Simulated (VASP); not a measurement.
# NiPt: structure and properties in VASP, part 3 of 8

Aim: relax NiPt, then compute properties on the relaxed cell. Left out of this account: 1 further run (relaxation: it shows nothing beyond the runs told). The start is a computed cell from the Materials Project.

VASP 6.6.1, plane waves and PAW; the level of theory is named at each step.

So far, largest spin moment in the PAW sphere (μB): step 2 (magnetic order: ferromagnetic) 0.782; step 4 (magnetic order: antiferromagnetic, q = (1/2, 1/2, 1/2)) 0.265.

**5. Magnetic order: antiferromagnetic, q = (1/2, 1/2, 0)**

Level of this step: PBEsol, spin-polarised from an antiferromagnetic start; plane waves and PAW (Ni, Pt) (VASP).

Next, a pattern with opposite moments, which needs a doubled cell; q is given in the reciprocal vectors of the primitive cell.

INCAR reads:

```
SYSTEM = NiPt
PREC = Accurate
ENCUT = 400
EDIFF = 1E-06
NELM = 100
ISMEAR = 1
SIGMA = 0.2
LREAL = .FALSE.
ALGO = Normal
GGA = PS
NBANDS = 28
ISPIN = 2
MAGMOM = 1 -1 0 0
LASPH = .TRUE.
LMAXMIX = 4
LORBIT = 11
LWAVE = .FALSE.
LCHARG = .FALSE.
KPAR = 4
ISIF = 2
```

POSCAR reads:

```
NiPt
1.0
    5.4198795882      0.0000000000      0.0000000000
    2.7099397941      2.7099397941      0.0000000000
    0.0000000000      0.0000000000      3.5783200000
Ni Pt
2 2
Direct
    0.0000000000      0.5000000000      0.5000000000
    0.5000000000      0.5000000000      0.5000000000
    0.0000000000      0.0000000000      0.0000000000
    0.5000000000      0.0000000000      0.0000000000
```

KPOINTS reads:

```
Automatic mesh
0
Gamma
8 8 6
0 0 0
```

The projector-augmented-wave data sets are Ni and Pt (PBE family, release 64).

On the command line:

```
> mpirun -np 4 vasp_std
```

The log of the run:

```text
[... set-up lines as in an earlier step ...]
 entering main loop
       N       E                     dE             d eps       ncg     rms          rms(c)
DAV:   1     0.257768634466E+03    0.25777E+03   -0.15829E+04  6856   0.143E+03
DAV:   2    -0.120054051363E+02   -0.26977E+03   -0.25447E+03  7036   0.326E+02
DAV:   3    -0.292682112894E+02   -0.17263E+02   -0.16581E+02  7360   0.963E+01
DAV:   4    -0.296005600384E+02   -0.33235E+00   -0.33142E+00  7332   0.128E+01
DAV:   5    -0.296103337811E+02   -0.97737E-02   -0.97730E-02  7796   0.226E+00    0.238E+01
DAV:   6    -0.324574447269E+02   -0.28471E+01   -0.35945E+01  7472   0.111E+02    0.265E+01
DAV:   7    -0.265682309304E+02    0.58892E+01   -0.16962E+01  8272   0.105E+02    0.821E+00
DAV:   8    -0.265090060330E+02    0.59225E-01   -0.12711E+00  7976   0.102E+01    0.318E+00
DAV:   9    -0.264833003917E+02    0.25706E-01   -0.67812E-02 10068   0.311E+00    0.107E+00
DAV:  10    -0.264812372763E+02    0.20631E-02   -0.72450E-03  8876   0.127E+00    0.382E-01
DAV:  11    -0.264809272544E+02    0.31002E-03   -0.15131E-03  7768   0.347E-01    0.184E-01
DAV:  12    -0.264808277915E+02    0.99463E-04   -0.48562E-04  9852   0.387E-01    0.887E-02
DAV:  13    -0.264808184813E+02    0.93103E-05   -0.52508E-05  7504   0.766E-02    0.428E-02
DAV:  14    -0.264808151940E+02    0.32873E-05   -0.10804E-05  8160   0.746E-02    0.206E-02
DAV:  15    -0.264808168658E+02   -0.16719E-05   -0.46459E-06  4384   0.350E-02    0.166E-02
DAV:  16    -0.264808194774E+02   -0.26115E-05   -0.94835E-06  5260   0.507E-02    0.125E-02
DAV:  17    -0.264808215894E+02   -0.21121E-05   -0.13307E-05  7308   0.587E-02    0.814E-03
DAV:  18    -0.264808229888E+02   -0.13993E-05   -0.11607E-05  5736   0.566E-02    0.452E-03
DAV:  19    -0.264808235510E+02   -0.56218E-06   -0.73652E-06  4396   0.423E-02
   1 F= -.26480824E+02 E0= -.26481403E+02  d E =0.173716E-02  mag=     0.0000
```

Wall time 21 s (4 MPI ranks of Intel Xeon 6975P-C (Granite Rapids), shared host); peak memory 0.94 GiB; 70 s of CPU time.

From OUTCAR (step 5):

```text
   k-points           NKPTS =     60   k-points in BZ     NKDIM =     60   number of bands    NBANDS=     28

   ENCUT  =  400.0 eV  29.40 Ry    5.42 a.u.   8.84  6.25  5.84*2*pi/ulx,y,z

   NELECT =      40.0000    total number of electrons

 E-fermi :  10.0550

 spin component 1
 k-point     1 :       0.0000    0.0000    0.0000
  band No.  band energies     occupation
    ...
     10       8.2517      1.00000
     11       8.7271      1.00000
     12       9.2963      1.00000
     13       9.8285      1.03396
     14       9.8479      1.02841
     15      10.0737      0.42099
     16      10.2426     -0.01744
     17      10.2426     -0.01744
     18      10.2705     -0.03142
     19      10.5038     -0.00336
    ...

 k-point     2 :       0.1250    0.0000    0.0000
  band No.  band energies     occupation
    ...
     12       9.2867      1.00000
     13       9.4473      1.00008
     14       9.7305      1.02203
     15       9.7563      1.02794
     16       9.9136      0.96230
     17      10.1377      0.18080
     18      10.1545      0.13115
     19      10.2399     -0.01547
     20      10.2634     -0.02897
     21      10.5020     -0.00348
    ...

  Total       -2.5301005     -2.5301005     -2.3929383      0.0000000      0.0000000      0.0000000
  in kB      -77.1293910    -77.1293910    -72.9480386      0.0000000      0.0000000      0.0000000
  external PRESSURE =     -75.7356069 kB  Pullay stress =       0.0000000 kB

 POSITION                                       TOTAL-FORCE (eV/Angst)
 -----------------------------------------------------------------------------------
      1.35497      1.35497      1.78916        -0.000000      0.000000     -0.000000
      4.06491      1.35497      1.78916         0.000000     -0.000000      0.000000
      0.00000      0.00000      0.00000        -0.000000     -0.000000      0.000000
      2.70994      0.00000      0.00000        -0.000000      0.000000      0.000000
 -----------------------------------------------------------------------------------
    total drift:                                0.000000      0.000000      0.000000

  FREE ENERGIE OF THE ION-ELECTRON SYSTEM (eV)
  ---------------------------------------------------
  free  energy   TOTEN  =       -26.4808235510 eV

  energy  without entropy=      -26.4825607128  energy(sigma->0) =      -26.48140260

 magnetization (x)
# of ion       s       p       d       tot
------------------------------------------
    1        0.000   0.004   0.260   0.264
    2       -0.000  -0.004  -0.260  -0.264
    3        0.000   0.000   0.000   0.000
    4        0.000   0.000   0.000   0.000
--------------------------------------------------
tot          0.000   0.000   0.000   0.000

[... 1 part as in an earlier step ...]

[... 14 further parts left out ...]
```

This step gave:

```
SCF cycles           : 19
irreducible k-points : 60
free energy (TOTEN)  : -26.48 eV
Fermi energy         : 10.05 eV
pressure             : -7.574 GPa
```

The energy lies +10.2 meV an atom from the first pattern. The run ends antiferromagnetic with a largest moment of 0.26 μB, and the mesh shows no gap.

**6. The orders side by side**

This step: collinear orders at PBEsol; plane waves and PAW (VASP 6.6.1).

Derived from the runs above.

Patterns, by row:

```
                                 start  atoms  energy less that of the first (meV/atom)  largest site moment (μB)          end state
                         ferromagnetic      2                                         0                      0.78      ferromagnetic
    antiferromagnetic, q = (0, 0, 1/2)      4                                      13.6                         0       non-magnetic
antiferromagnetic, q = (1/2, 1/2, 1/2)      4                                       9.5                      0.27  antiferromagnetic
  antiferromagnetic, q = (1/2, 1/2, 0)      4                                      10.2                      0.26  antiferromagnetic
```

The session goes on in the lowest magnetic state found: ferromagnetic. The next one lies 9.5 meV an atom higher.

**7. Relaxing cell and atoms (PBEsol)**

This step: PBEsol, spin-polarised from a ferromagnetic start; plane waves and PAW (Ni, Pt) (VASP 6.6.1).

System of this step: NiPt. The structure is tetragonal, space group P4/mmm (No. 123). Conventional cell: a = 2.710 Å, b = 2.710 Å, c = 3.578 Å, α = 90.00°, β = 90.00°, γ = 90.00°. Nearest to Ni lie 8 Pt at 2.62 Å and 4 Ni at 2.71 Å. Pt has 8 Ni at 2.62 Å and 4 Pt at 2.71 Å nearest. Farther neighbours are not listed.

Properties are meant for the cell that this level of theory prefers, so cell and atoms are relaxed first (ISIF = 3) until forces and stress are small; EDIFFG sets the threshold.

INCAR: that of step 5 with these lines changed.

```diff
@@ -10,5 +10,5 @@
 GGA = PS
-NBANDS = 28
+NBANDS = 18
 ISPIN = 2
-MAGMOM = 1 -1 0 0
+MAGMOM = 0.78 0.37
 LASPH = .TRUE.
@@ -19,2 +19,5 @@
 KPAR = 4
-ISIF = 2
+IBRION = 2
+NSW = 60
+ISIF = 3
+EDIFFG = -0.01
```

POSCAR reads:

```
NiPt
1.0
    2.7099397941      0.0000000000      0.0000000000
    0.0000000000      2.7099397941      0.0000000000
    0.0000000000      0.0000000000      3.5783200000
Ni Pt
1 1
Direct
    0.5000000000      0.5000000000      0.5000000000
    0.0000000000      0.0000000000      0.0000000000
```

KPOINTS is that of step 5.

On the command line:

```
> mpirun -np 4 vasp_std
```

The log of the run:

```text
[banner, memory and clock lines left out]
running    4 mpi-ranks, on    1 nodes
 distrk:  each k-point on    1 cores,    4 groups
 distr:  one band on    1 cores,    1 groups

 POSCAR found type information on POSCAR NiPt
 POSCAR found :  2 types and       2 ions
 [... a notice as in an earlier step ...]

 LDA part: xc-table for (Slater+PW92), standard interpolation
 POSCAR, INCAR and KPOINTS ok, starting setup
 FFT: planning ... GRIDC
 FFT: planning ... GRID_SOFT
 FFT: planning ... GRID
 WAVECAR not read
 entering main loop
       N       E                     dE             d eps       ncg     rms          rms(c)
DAV:   1     0.847176215312E+02    0.84718E+02   -0.78515E+03  4592   0.105E+03
DAV:   2    -0.116234895235E+02   -0.96341E+02   -0.89120E+02  4414   0.225E+02
DAV:   3    -0.148401743513E+02   -0.32167E+01   -0.31421E+01  4928   0.480E+01
DAV:   4    -0.148777896938E+02   -0.37615E-01   -0.37582E-01  4892   0.454E+00
DAV:   5    -0.148787223685E+02   -0.93267E-03   -0.93262E-03  4820   0.786E-01    0.172E+01
DAV:   6    -0.165803396347E+02   -0.17016E+01   -0.14567E+01  4662   0.896E+01    0.205E+01
DAV:   7    -0.133282991907E+02    0.32520E+01   -0.68941E+00  5354   0.780E+01    0.637E+00
DAV:   8    -0.132754217500E+02    0.52877E-01   -0.30459E-01  5520   0.696E+00    0.242E+00
DAV:   9    -0.132620776345E+02    0.13344E-01   -0.25200E-02  6296   0.298E+00    0.728E-01
DAV:  10    -0.132614796509E+02    0.59798E-03   -0.24430E-03  5356   0.701E-01    0.260E-01
DAV:  11    -0.132613917451E+02    0.87906E-04   -0.37356E-04  5402   0.344E-01    0.133E-01
DAV:  12    -0.132613530004E+02    0.38745E-04   -0.12936E-04  6090   0.258E-01    0.580E-02
DAV:  13    -0.132613528863E+02    0.11413E-06   -0.10804E-05  5958   0.551E-02    0.196E-02
DAV:  14    -0.132613529047E+02   -0.18410E-07   -0.14554E-06  2992   0.278E-02
   1 F= -.13261353E+02 E0= -.13261004E+02  d E =-.132614E+02  mag=     1.1485
 curvature:   0.00 expect dE= 0.000E+00 dE for cont linesearch  0.000E+00
 trial: gam= 0.00000 g(F)=  0.000E+00 g(S)=  0.667E-01 ort = 0.000E+00 (trialstep = 0.100E+01)
 search vector abs. value=  0.667E-01
 bond charge predicted
       N       E                     dE             d eps       ncg     rms          rms(c)
DAV:   1    -0.144820645517E+02   -0.12207E+01   -0.13590E+01  4594   0.527E+01    0.105E+01
DAV:   2    -0.150324301817E+02   -0.55037E+00   -0.82732E+00  4606   0.703E+01    0.141E+01
DAV:   3    -0.132924953445E+02    0.17399E+01   -0.44967E+00  5224   0.631E+01    0.380E+00
DAV:   4    -0.132375148620E+02    0.54980E-01   -0.19388E-01  5812   0.634E+00    0.137E+00
DAV:   5    -0.132305751712E+02    0.69397E-02   -0.92987E-03  6420   0.129E+00    0.779E-01
DAV:   6    -0.132282551524E+02    0.23200E-02   -0.25733E-03  5730   0.671E-01    0.337E-01
DAV:   7    -0.132284031558E+02   -0.14800E-03   -0.75732E-04  5218   0.421E-01    0.170E-01
DAV:   8    -0.132284056331E+02   -0.24773E-05   -0.20330E-04  6142   0.294E-01    0.684E-02
DAV:   9    -0.132284111437E+02   -0.55106E-05   -0.22117E-05  5944   0.787E-02    0.261E-02
DAV:  10    -0.132284094117E+02    0.17320E-05   -0.36428E-06  4230   0.454E-02    0.125E-02
DAV:  11    -0.132284091071E+02    0.30457E-06   -0.98437E-07  2242   0.155E-02
   2 F= -.13228409E+02 E0= -.13226802E+02  d E =0.329438E-01  mag=     0.9401
[... from here on, the cycles between the ionic steps are left out ...]
   3 F= -.13273081E+02 E0= -.13272534E+02  d E =-.117282E-01  mag=     1.1068
   4 F= -.13273056E+02 E0= -.13272503E+02  d E =-.117027E-01  mag=     1.1073
   5 F= -.13273067E+02 E0= -.13272508E+02  d E =-.118488E-04  mag=     1.1065
   6 F= -.13273079E+02 E0= -.13272494E+02  d E =-.236959E-04  mag=     1.1039
   7 F= -.13273087E+02 E0= -.13272495E+02  d E =-.755181E-05  mag=     1.1033
   8 F= -.13273070E+02 E0= -.13272469E+02  d E =0.967373E-05  mag=     1.1011
   9 F= -.13273086E+02 E0= -.13272490E+02  d E =-.671506E-05  mag=     1.1023
  10 F= -.13273087E+02 E0= -.13272494E+02  d E =-.797562E-05  mag=     1.1025
 curvature:  -0.09 expect dE=-0.166E-05 dE for cont linesearch -0.961E-06
 ZBRENT: bisectioning
 opt :   0.3578  next Energy=   -13.273090 (dE=-0.106E-04)
 bond charge predicted
       N       E                     dE             d eps       ncg     rms          rms(c)
DAV:   1    -0.132730975017E+02   -0.10085E-04   -0.11012E-04  4622   0.148E-01    0.292E-02
DAV:   2    -0.132731075603E+02   -0.10059E-04   -0.82343E-05  4696   0.231E-01    0.550E-02
DAV:   3    -0.132730880814E+02    0.19479E-04   -0.46966E-05  5020   0.180E-01    0.102E-02
DAV:   4    -0.132730877197E+02    0.36173E-06   -0.12118E-06  2754   0.132E-02
  11 F= -.13273088E+02 E0= -.13272496E+02  d E =-.841695E-05  mag=     1.1028
 curvature:  -0.26 expect dE=-0.250E-05 dE for cont linesearch -0.120E-05
 trial: gam= 0.00000 g(F)=  0.197E-65 g(S)=  0.966E-05 ort =-0.139E-04 (trialstep = 0.264E+00)
 search vector abs. value=  0.966E-05
 reached required accuracy - stopping structural energy minimisation
```

Elapsed: 33 s, on 4 MPI ranks; peak memory 0.59 GiB; 1.9 min of CPU time.

From OUTCAR (step 7):

```text
   NELECT =      20.0000    total number of electrons

 E-fermi :  10.4689

 spin component 1
 k-point     1 :       0.0000    0.0000    0.0000
  band No.  band energies     occupation
    ...
      7       8.7470      1.00000
      8       9.3350      1.00000
      9      10.2976      1.00312
     10      10.3929      0.79742
     11      10.3929      0.79742
     12      13.4989     -0.00000
     13      21.6188      0.00000
     14      22.2727      0.00000
     15      22.2727      0.00000
     16      28.6023      0.00000
    ...

 k-point     2 :       0.1250    0.0000    0.0000
  band No.  band energies     occupation
    ...
      7       8.6451      1.00000
      8       9.3168      1.00000
      9       9.4651      1.00000
     10       9.9380      1.00056
     11      10.2814      1.01741
     12      14.8676      0.00000
     13      19.9304      0.00000
     14      21.9008      0.00000
     15      23.0444      0.00000
     16      28.9773      0.00000
    ...

  Total        0.0079064      0.0079064      0.0165919      0.0000000      0.0000000      0.0000000
  in kB        0.4939659      0.4939659      1.0366092      0.0000000      0.0000000      0.0000000
  external PRESSURE =       0.6748470 kB  Pullay stress =       0.0000000 kB

 POSITION                                       TOTAL-FORCE (eV/Angst)
 -----------------------------------------------------------------------------------
      1.34439      1.34439      1.77359        -0.000000      0.000000      0.000000
      0.00000      0.00000     -0.00000         0.000000      0.000000      0.000000
 -----------------------------------------------------------------------------------
    total drift:                                0.000000     -0.000000     -0.000000

  FREE ENERGIE OF THE ION-ELECTRON SYSTEM (eV)
  ---------------------------------------------------
  free  energy   TOTEN  =       -13.2730877197 eV

  energy  without entropy=      -13.2713128418  energy(sigma->0) =      -13.27249609

 reached required accuracy - stopping structural energy minimisation

 magnetization (x)
# of ion       s       p       d       tot
------------------------------------------
    1       -0.002  -0.006   0.754   0.746
    2       -0.003  -0.017   0.378   0.357
--------------------------------------------------
tot         -0.005  -0.024   1.132   1.103

[... 7 parts as in an earlier step ...]

[... 15 further parts left out ...]
```

The magnetic order is the lowest of the few collinear ones that converged above; longer or canted patterns were not tried. The run keeps the 16 symmetry operations of its start, so it cannot find a distortion of lower symmetry.

The steps of the relaxation:

```
step  energy less that of the first step (eV)  largest force (eV/Å)  pressure (GPa)  volume (Å³)
   1                                   0.0000                0.0000           -5.85        26.28
   2                                   0.0329                0.0000           12.93        24.50
   3                                  -0.0117                0.0000            0.20        25.66
   4                                  -0.0117                0.0000           -0.30        25.68
   5                                  -0.0117                0.0000           -0.24        25.67
   6                                  -0.0117                0.0000           -0.14        25.66
   7                                  -0.0117                0.0000           -0.17        25.65
   8                                  -0.0117                0.0000            0.27        25.62
   9                                  -0.0117                0.0000            0.09        25.64
  10                                  -0.0117                0.0000            0.09        25.64
  11                                  -0.0117                0.0000            0.07        25.64
```

```
conventional cell, symmetrised  before  after  change
                         a (Å)   2.710  2.689  -0.8 %
                         b (Å)   2.710  2.689  -0.8 %
                         c (Å)   3.578  3.547  -0.9 %
              volume (Å³/atom)   13.14  12.82  -2.4 %
```

The relaxed structure:

```
Ni Pt
1.0
     2.68877    0.00000    0.00000
     0.00000    2.68877    0.00000
     0.00000    0.00000    3.54717
Ni Pt
1 1
Direct
  0.50000 0.50000 0.50000
  0.00000 0.00000 0.00000
```

Numbers from this step:

```yaml
electrons: 20
bands: 18
free_energy_toten: -13.27 eV
energy_at_zero_smearing: -13.27 eV
fermi_energy: 10.47 eV
pressure: 0.06748 GPa
moment_of_the_cell_from_the_last_line_of_the_log: 1.103 μB
scf_cycles_over_all_ionic_steps: 75
```

Spin moment in the PAW sphere by atom:

```
atom  spin moment in the PAW sphere (μB)
 Ni1                               0.746
 Pt2                               0.357
```

It ends with forces that vanish by symmetry and a pressure of 0.07 GPa.

(Continued in part 4 of 8.)

[Lines on the potential files, build, host, timing and source positions are cut from VASP's logs without a mark.]

[Logs are printed without paths, hosts, clocks, repeated set-up lines and the standing remarks that a program may print on its own settings, such as how far it seeks lower states.]

[Hosts, paths, dates, database ids (printed as entryN), source tags and the programs' standing remarks are cut or masked in the printed files.]

[A measured line is paired with the nearest computed mode of its activity, which favours agreement.]

[In band tables of VASP the shares of atoms and orbitals are scaled to a sum of 1 inside the atoms' spheres.]
